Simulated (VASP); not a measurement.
Given:

```
CELL_PARAMETERS angstrom
      1.51170    -2.66359     0.00000
      1.51170     2.66359     0.00000
      0.00000     0.00000     3.17777
ATOMIC_POSITIONS crystal
  Al 0.00000 0.00000 0.00000
  B  0.33333 0.66667 0.50000
  B  0.67602 0.34269 0.50000
```

Level of theory: PBE GGA, VASP's PBE PAW potentials (set 64) (plane waves; VASP). Run with 520 eV cut-off, 10×10×9 Γ-centred mesh, first-order Methfessel-Paxton smearing of 0.10 eV, potentials Al B.

### Question
What does the run give for the energy per atom (σ→0), largest force, band gap (on the k-mesh) with the smallest direct gap where there is one?

### Answer

```
Property                                                    Result
------------------------  ----------------------------------------
band gap (on the k-mesh)  none (metal, semimetal or under 0.01 eV)
energy per atom (σ→0)                               -5.733 eV/atom
largest force                                           0.479 eV/Å
```

The compound is AlB2 in the AlB2 type structure. The cell was not relaxed at this level, atoms are displaced from their ideal sites. The electron count is odd and the run is not spin-polarised, which forces a metal.
